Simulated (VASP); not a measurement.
# PdS2 in VASP: notebook

The runs below take PdS2 through single point, with PBE.

Everything below comes from runs of VASP 6.6.1. Logs are shortened: lines on timing, memory, paths and dates and some standing lists are left out, and cuts for length are marked.

### 1 The cell of the first run

The cell holds a sheet with vacuum, 3 atoms: a = 3.986 Å, b = 3.986 Å, c = 30.000 Å, α = 90.00°, β = 90.00°, γ = 120.00°.

### 2 Single point, PBE

Input file INCAR:

```
SYSTEM = PdS2
PREC = Accurate
ENCUT = 520
EDIFF = 1E-6
ISMEAR = 1
SIGMA = 0.2
LREAL = .False.
LASPH = .True.
NELM = 60
ALGO = Normal
ISIF = 2
LWAVE = .False.
LCHARG = .False.
LDIPOL = .True.
IDIPOL = 3
DIPOL = 0.5 0.5 0.333
GGA = PE
NBANDS = 18
```

Input file KPOINTS:

```
Automatic mesh
0
Gamma
  12 12 1
  0 0 0
```

Input file POSCAR:

```
PdS2
1.0
    3.9858894130      0.0000000000      0.0000000000
   -1.9929447065      3.4518814883      0.0000000000
    0.0000000000      0.0000000000     30.0000000000
Pd S
1 2
Direct
    0.3333333333      0.6666666667      0.3333333333
    0.6666666667      0.3333333333      0.3676430174
    0.6666666667      0.3333333333      0.2990236493
```

Potentials or basis: VASP PAW PBE potentials, release 64 (Pd, S).

Command:

```sh
> cat potpaw_PBE.64/Pd/POTCAR potpaw_PBE.64/S/POTCAR > POTCAR
> mpirun -np 1 vasp_std > vasp.out
```

OUTCAR:

```text
SYSTEM = PdS2
   PREC = Accurate
   ENCUT = 520
   EDIFF = 1E-6
   ISMEAR = 1
   LREAL = .False.
   LASPH = .True.
   NELM = 60
   ISIF = 2
   GGA = PE

 ion  position               nearest neighbor table
   1  0.333  0.667  0.333-   3 2.52   3 2.52   3 2.52   2 2.52   2 2.52   2 2.52
   2  0.667  0.333  0.368-   3 2.06   1 2.52   1 2.52   1 2.52
   3  0.667  0.333  0.299-   2 2.06   1 2.52   1 2.52   1 2.52

  LATTYP: Found a hexagonal cell.
 ALAT       =     3.9858894130
 C/A-ratio  =     7.5265510132

  Lattice vectors:

 A1 = (   3.9858894130,   0.0000000000,   0.0000000000)
 A2 = (  -1.9929447065,   3.4518814883,   0.0000000000)
 A3 = (   0.0000000000,   0.0000000000,  30.0000000000)

Analysis of symmetry for initial positions (statically):
=====================================================================
 Subroutine PRICEL returns:
 Original cell was already a primitive cell.

 Routine SETGRP: Setting up the symmetry group for a
 hexagonal supercell.

 Subroutine GETGRP returns: Found 12 space group operations
 (whereof  6 operations were pure point group operations)
 out of a pool of 24 trial point group operations.

The static configuration has the point symmetry C_3v.
 The point group associated with its full space group is D_3h.

Analysis of symmetry for dynamics (positions and initial velocities):
=====================================================================
 Subroutine PRICEL returns:
 Original cell was already a primitive cell.

 Routine SETGRP: Setting up the symmetry group for a
 hexagonal supercell.

 Subroutine GETGRP returns: Found 12 space group operations
 (whereof  6 operations were pure point group operations)
 out of a pool of 24 trial point group operations.

The dynamic configuration has the point symmetry C_3v.
 The point group associated with its full space group is D_3h.

 Subroutine INISYM returns: Found 12 space group operations
 (whereof  6 operations are pure point group operations),
 and found     1 'primitive' translations

----------------------------------------------------------------------------------------

                                     Primitive cell

  volume of cell :     412.7645

  direct lattice vectors                    reciprocal lattice vectors
     3.985889413  0.000000000  0.000000000     0.250885034  0.144848542  0.000000000
    -1.992944707  3.451881488  0.000000000     0.000000000  0.289697084  0.000000000
     0.000000000  0.000000000 30.000000000     0.000000000  0.000000000  0.033333333

  length of vectors
     3.985889413  3.985889413 30.000000000     0.289697084  0.289697084  0.033333333

  position of ions in fractional coordinates (direct lattice)
     0.333333333  0.666666667  0.333333333
     0.666666667  0.333333333  0.367643017
     0.666666667  0.333333333  0.299023649

  ion indices of the primitive-cell ions
   primitive index   ion index
                 1           1
                 2           2
                 3           3

----------------------------------------------------------------------------------------

 KPOINTS: Automatic mesh

Automatic generation of k-mesh.
 Grid dimensions read from file:
 generate k-points for:   12   12    1

 Generating k-lattice:

  Cartesian coordinates                     Fractional coordinates (reciprocal lattice)
     0.020907086  0.012070712  0.000000000     0.083333333  0.000000000  0.000000000
     0.000000000  0.024141424  0.000000000     0.000000000  0.083333333  0.000000000
     0.000000000  0.000000000  0.033333333     0.000000000  0.000000000  1.000000000

  Length of vectors
     0.024141424  0.024141424  0.033333333

  Shift w.r.t. Gamma in fractional coordinates (k-lattice)
     0.000000000  0.000000000  0.000000000

 Subroutine IBZKPT returns following result:
 ===========================================

 Found     19 irreducible k-points:

 Following reciprocal coordinates:
            Coordinates               Weight
  0.000000  0.000000  0.000000      1.000000
  0.083333 -0.000000  0.000000      6.000000
  0.166667 -0.000000  0.000000      6.000000
  0.250000 -0.000000  0.000000      6.000000
  0.333333  0.000000  0.000000      6.000000
  0.416667  0.000000  0.000000      6.000000
[... 11 lines left out ...]
  0.333333  0.250000  0.000000     12.000000
  0.333333  0.333333  0.000000      2.000000
   k-points           NKPTS =     19   k-points in BZ     NKDIM =     19   number of bands    NBANDS=     18
   number of dos      NEDOS =    301   number of ions     NIONS =      3
   total plane-waves  NPLWV = 201600
   dimension x,y,z NGX =    30 NGY =   30 NGZ =  224
   dimension x,y,z NGXF=    60 NGYF=   60 NGZF=  448
   ions per type =               1   2
   NGX,Y,Z   is equivalent  to a cutoff of  12.51, 12.51, 12.41 a.u.
   NGXF,Y,Z  is equivalent  to a cutoff of  25.03, 25.03, 24.83 a.u.
 SYSTEM =  PdS2
   PREC   = accura    normal or accurate (medium, high low for compatibility)
   ISTART =      0    job   : 0-new  1-cont  2-samecut
   ICHARG =      2    charge: 1-file 2-atom 10-const
   ISPIN  =      1    spin polarized calculation?
   LNONCOLLINEAR =      F non collinear calculations
   LSORBIT =      F    spin-orbit coupling
   LASPH  =      T    aspherical Exc in radial PAW
   ENCUT  =  520.0 eV  38.22 Ry    6.18 a.u.   7.41  7.41 55.78*2*pi/ulx,y,z
   NELM   =     60;   NELMIN=  2; NELMDL= -5     # of ELM steps
   EDIFF  = 0.1E-05   stopping-criterion for ELM
   LREAL  =      F    real-space projection
   EDIFFG = 0.1E-04   stopping-criterion for IOM
   NSW    =      0    number of steps for IOM
   IBRION =     -1    ionic relax: 0-MD 1-quasi-New 2-CG
   NFREE  =      0    steps in history (QN), initial steepest desc. (CG)
   ISIF   =      2    stress and relaxation
   ISYM   =      2    0-nonsym 1-usesym 2-fastsym
   POTIM  = 0.5000    time-step for ionic-motion
   TEBEG  =    0.0;   TEEND  =   0.0 temperature during run
   PSTRESS=    0.0 pullay stress
   NELECT =      22.0000    total number of electrons
   NUPDOWN=      -1.0000    fix difference up-down
   EMIN   =  10.00;   EMAX   =-10.00  energy-range for DOS
   EFERMI =   0.00;   METHOD = LEGACY
   ISMEAR =     1;   SIGMA  =   0.20  broadening in eV -4-tet -1-fermi 0-gaus
   EFERMI_NEDOS =   21; number of points for ismear=-14 and -15
   IALGO  =     38    algorithm
   IMIX   =      4    mixing-type and parameters
     AMIX     =   0.40;   BMIX     =  1.00
     AMIX_MAG =   1.60;   BMIX_MAG =  1.00
  volume/ion in A,a.u.               =     137.59       928.49
  Fermi-wavevector in a.u.,A,eV,Ry     =   0.616096  1.164252  5.164419  0.379574
  Thomas-Fermi vector in A             =   1.673702
   LORBIT       =      0    0 simple, 1 ext, 2 COOP (PROOUT), +10 PAW based schemes
   GGA     = PE    functional components
   LHFCALC =     F    Hartree Fock is set to
   AEXX    =    0.0000 exact exchange contribution
   IVDW    =     0    specifies the selected vdW correction
   LEPSILON=     F    determine dielectric tensor
   LRPA    =     F    only Hartree local field effects (RPA)
 non-spin polarized calculation
 Methfessel and Paxton  Order N= 1 SIGMA  =   0.20
  energy-cutoff  :      520.00
  volume of cell :      412.76
 maximum number of plane-waves:     11169
 NGX is ok and might be reduce to    30
   NGX = 15   NGY = 15   NGZ =111

 dipolmoment           0.000000      0.000000     -0.000006 electrons x Angstroem

 number of electron      22.0000005 magnetization

 dipolmoment           0.000000      0.000000      0.000002 electrons x Angstroem

 Free energy of the ion-electron system (eV)
  ---------------------------------------------------
  ext. energy  EPLUGINS =         0.00000000
  ---------------------------------------------------
  free energy    TOTEN  =       -13.25391832 eV

  energy without entropy =      -13.25634169  energy(sigma->0) =      -13.25472611

 E-fermi :  -2.7745     XC(G=0):  -1.8443

 val. band max:       -2.8415914050   @ k =   0.0000   0.0000   0.0000
 cond. band min:      -2.7552037407   @ k =   0.0000   0.0000   0.0000
 fundamental gap:      0.0863876643
 Fermi energy:        -2.7744889421

 k-point     1 :       0.0000    0.0000    0.0000
  band No.  band energies     occupation
      1     -19.2683      2.00000
      2     -14.5918      2.00000
      3      -8.8160      2.00000
      4      -8.6881      2.00000
      5      -8.6881      2.00000
      6      -6.4614      2.00000
[... 10 lines left out ...]
     17       1.5187      0.00000
     18       1.8437      0.00000

 k-point     2 :       0.0833   -0.0000    0.0000
  band No.  band energies     occupation
      1     -19.2473      2.00000
      2     -14.5828      2.00000
      3      -8.8523      2.00000
      4      -8.6678      2.00000
      5      -8.6485      2.00000
      6      -6.5013      2.00000
[... 10 lines left out ...]
     17       1.6045      0.00000
     18       1.9502      0.00000

 k-point     3 :       0.1667   -0.0000    0.0000
  band No.  band energies     occupation
      1     -19.1893      2.00000
      2     -14.5580      2.00000
      3      -8.9583      2.00000
      4      -8.5935      2.00000
      5      -8.5350      2.00000
      6      -6.6049      2.00000
[... 10 lines left out ...]
     17       1.8617      0.00000
     18       2.2371      0.00000

 k-point     4 :       0.2500   -0.0000    0.0000
  band No.  band energies     occupation
      1     -19.1085      2.00000
      2     -14.5233      2.00000
      3      -9.0863      2.00000
      4      -8.4829      2.00000
      5      -8.3644      2.00000
      6      -6.7354      2.00000
[... 270 lines left out ...]
      4      -8.3178      2.00000
      5      -8.1051      2.00000
      6      -7.3006      2.00000
[... 10 lines left out ...]
     17       3.7274      0.00000
     18       3.8313      0.00000

 k-point    18 :       0.3333    0.2500    0.0000
  band No.  band energies     occupation
      1     -18.9124      2.00000
      2     -14.4358      2.00000
      3      -8.9675      2.00000
      4      -8.2829      2.00000
      5      -8.1324      2.00000
      6      -7.4064      2.00000
[... 10 lines left out ...]
     17       4.0880      0.00000
     18       4.5817      0.00000

 k-point    19 :       0.3333    0.3333    0.0000
  band No.  band energies     occupation
      1     -18.9013      2.00000
      2     -14.4304      2.00000
      3      -8.8732      2.00000
      4      -8.2823      2.00000
      5      -8.1985      2.00000
      6      -7.4644      2.00000
[... 10 lines left out ...]
     17       4.3492      0.00000
     18       4.7163      0.00000

------------------------ aborting loop because EDIFF is reached ----------------------------------------

 vacuum level on the upper side and lower side of the slab       (xc-potential included)        -0.007        -0.007

  FORCE on cell =-STRESS in cart. coord.  units (eV):
  Direction    XX          YY          ZZ          XY          YZ          ZX
  --------------------------------------------------------------------------------------
  -------------------------------------------------------------------------------------
  Total       -1.2671946     -1.2671946     -0.3092453      0.0000000      0.0000000      0.0000000
  in kB       -4.9187136     -4.9187136     -1.2003596      0.0000000      0.0000000      0.0000000
  external PRESSURE =      -3.6792623 kB  Pullay stress =       0.0000000 kB

 VOLUME and BASIS-vectors are now :
 -----------------------------------------------------------------------------
  energy-cutoff  :      520.00
  volume of cell :      412.76
      direct lattice vectors                 reciprocal lattice vectors
     3.985889413  0.000000000  0.000000000     0.250885034  0.144848542  0.000000000
    -1.992944707  3.451881488  0.000000000     0.000000000  0.289697084  0.000000000
     0.000000000  0.000000000 30.000000000     0.000000000  0.000000000  0.033333333

 POSITION                                       TOTAL-FORCE (eV/Angst)
 -----------------------------------------------------------------------------------
     -0.00000      2.30125     10.00000         0.000000     -0.000000      0.000000
      1.99294      1.15063     11.02929        -0.000000      0.000000     -0.138712
      1.99294      1.15063      8.97071         0.000000      0.000000      0.138712
 -----------------------------------------------------------------------------------
    total drift:                               -0.000000      0.000000     -0.000015

  FREE ENERGIE OF THE ION-ELECTRON SYSTEM (eV)
  ---------------------------------------------------
  free  energy   TOTEN  =       -13.2539183248 eV

  energy  without entropy=      -13.2563416879  energy(sigma->0) =      -13.25472611

 vacuum level on the upper side and lower side of the slab         1.453         1.453
```

Run time: 3.8 min. Hardware: 1 thread of Intel Xeon Platinum 8259CL at 2.50GHz (Skylake/Cascade Lake), shared host; peak memory 0.53 GiB.

Results:

```yaml
Free_energy: -13.2539 eV
Largest_force: 0.139 eV/Å
Band_gap_on_the_k_mesh: zero (filled and empty bands touch)
```

Forces in eV/Å, atoms in the order of the input:
```
Pd   0.000  0.000  0.000
S    0.000  0.000 -0.139
S    0.000  0.000  0.139
```

### 3 Single point, PBE

This run uses another cell than the first one, of 134.89 Å³/atom, 0.980 times its volume.

Input file INCAR:

```
SYSTEM = PdS2
  ALGO = Normal
  DIPOL = 0.5 0.5 0.333
  EDIFF = 1E-7
  ENCUT = 520
  GGA = PE
  IDIPOL = 3
  ISIF = 2
  ISMEAR = 1
  LASPH = .True.
  LCHARG = .True.
  LDIPOL = .True.
  LELF = .True.
  LREAL = .False.
  LVACPOTAV = .True.
  LVHAR = .True.
  LWAVE = .False.
  NBANDS = 18
  NELM = 60
  PREC = Accurate
  SIGMA = 0.2
```

Input file KPOINTS:

```
k-points
0
Gamma
  12 12 1
  0 0 0
```

Input file POSCAR:

```
PdS2
1.0
    3.9077347186      0.0000000000      0.0000000000
   -1.9538673593      3.4518814883      0.0000000000
    0.0000000000      0.0000000000     30.0000000000
Pd S
1 2
Direct
    0.3441400521      0.6882801041      0.3333333333
    0.6612633073      0.3225266146      0.3678308277
    0.6612633073      0.3225266146      0.2988358390
```

Potentials or basis: VASP PAW PBE potentials, release 64 (Pd, S).

Command:

```sh
> cat potpaw_PBE.64/Pd/POTCAR potpaw_PBE.64/S/POTCAR > POTCAR
> mpirun -np 1 vasp_std > vasp.out
```

It took 9.6 min on 1 thread of Intel Xeon Platinum 8259CL at 2.50GHz (Skylake/Cascade Lake), shared host; peak memory 0.66 GiB.

The run converged. Its results:

```
Free energy                     : -13.2791 eV
Largest force                   : 0.134 eV/Å
Band gap on the k mesh          : zero (band 11 reaches -2.62 eV, above the bottom of band 12 at -2.71 eV)
Work function of the upper face : 4.19 eV
Work function of the lower face : 4.19 eV
```

Forces in eV/Å, atoms in the order of the input:
```
Pd   0.000  0.004  0.000
S    0.000 -0.002 -0.134
S    0.000 -0.002  0.134
```

Levels at points of the mesh, in eV from the Fermi level:
```tsv
k point	band 7	band 8	band 9	band 10	band 11	band 12	band 13	band 14	band 15	band 16
(0.00, 0.00, 0.00)	-3.47	-1.97	-0.26	-0.26	0.08	0.31	1.28	1.51	3.85	4.15
(0.50, 0.00, 0.00)	-3.81	-2.70	-2.35	-1.80	-1.46	0.79	2.35	3.71	5.61	6.50
(0.00, 0.50, 0.00)	-3.91	-2.87	-2.62	-2.15	-1.55	0.63	2.41	4.01	5.61	6.61
```

### 4 Single point, PBE

This run uses another cell than the first one, of 136.21 Å³/atom, 0.990 times its volume.

Input file INCAR:

```
SYSTEM = PdS2
PREC = Accurate
ENCUT = 520
EDIFF = 1E-6
ISMEAR = 1
SIGMA = 0.2
LREAL = .FALSE.
LASPH = .TRUE.
NELM = 60
ALGO = Normal
ISIF = 2
LWAVE = .FALSE.
LCHARG = .TRUE.
LDIPOL = .TRUE.
IDIPOL = 3
DIPOL = 0.5 0.5 0.333
GGA = PE
LELF = .TRUE.
LVHAR = .TRUE.
LVACPOTAV = .TRUE.
NBANDS = 18
```

Input file KPOINTS:

```
regular mesh
0
G
  12 12 1
  0 0 0
```

Input file POSCAR:

```
PdS2
1.0
    3.9077347186      0.0000000000      0.0000000000
   -1.9538673593      3.4857234637      0.0000000000
    0.0000000000      0.0000000000     30.0000000000
Pd S
1 2
Direct
    0.3457570106      0.6915140212      0.3333333333
    0.6604548280      0.3209096561      0.3677450759
    0.6604548280      0.3209096561      0.2989215908
```

Command:

```sh
> cat potpaw_PBE.64/Pd/POTCAR potpaw_PBE.64/S/POTCAR > POTCAR
> mpirun -np 1 vasp_std > vasp.out
```

Run time: 9 min. Hardware: 1 thread of Intel Xeon Platinum 8259CL at 2.50GHz (Skylake/Cascade Lake), shared host; peak memory 0.66 GiB.

The run converged. Its results:

- Free energy: -13.2733 eV
- Largest force: 0.136 eV/Å
- Band gap on the k mesh: zero (band 11 reaches -2.66 eV, above the bottom of band 12 at -2.76 eV)

Forces on the atoms (eV/Å):
```
Pd   0.000  0.004  0.000
S    0.000 -0.002 -0.136
S    0.000 -0.002  0.136
```

Levels at points of the mesh, in eV from the Fermi level:
```csv
k point,band 8,band 9,band 10,band 11,band 12,band 13,band 14,band 15
"(0.00, 0.00, 0.00)",-1.95,-0.33,-0.27,0.08,0.34,1.34,1.48,3.88
"(0.50, 0.00, 0.00)",-2.65,-2.29,-1.77,-1.42,0.77,2.39,3.64,5.63
"(0.00, 0.50, 0.00)",-2.84,-2.60,-2.14,-1.54,0.61,2.45,4.04,5.62
```

### 5 Summary

```tsv
cell	gap on the mesh (eV)	largest force (eV/Å)
a = 3.986, b = 3.986, c = 30.000 Å, angles 90.0, 90.0, 120.0°, 3 atoms	none	0.14
a = 3.908, b = 3.966, c = 30.000 Å, angles 90.0, 90.0, 119.5°, 3 atoms	none	0.13
a = 3.908, b = 3.996, c = 30.000 Å, angles 90.0, 90.0, 119.3°, 3 atoms	none	0.14
```

Alike in all rows: task single point; level PBE; potentials or basis VASP PAW PBE potentials, release 64 (Pd, S); no spin polarisation; k mesh 12 × 12 × 1; cutoff (eV) 520; smearing methfessel-paxton 0.2 eV.

Total energies depend on the potentials used, so only differences within one code and one set of settings carry meaning.
